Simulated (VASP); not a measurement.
Given:

```xyz
2
Lattice="0.0000 3.2949 3.2949 3.2949 0.0000 3.2949 3.2949 3.2949 0.0000" Properties=species:S:1:pos:R:3 pbc="T T T"
Sn     0.0000     0.0000     0.0000
Sn     1.6474     1.6474     1.6474
```

Computed with optB86b-vdW, VASP's PBE PAW potentials (set 64) (plane waves; VASP). Run with 520 eV cut-off, 11×11×11 Γ-centred mesh, tetrahedra with Blöchl corrections, potentials Sn_d.

Unless said otherwise, spin-orbit coupling is left out, though it shifts the bands of the heavy elements here.

Q: Predict the energy per atom (σ→0), band gap (on the k-mesh) with the smallest direct gap where there is one.

A: 
```yaml
band gap (on the k-mesh): none (metal, semimetal or under 0.01 eV)
energy per atom (σ→0): -0.674 eV/atom
```

Only differences to runs with the same potentials and settings are physical.

The compound is Sn in the diamond structure, grey tin, stable below 13 °C. It was relaxed first.
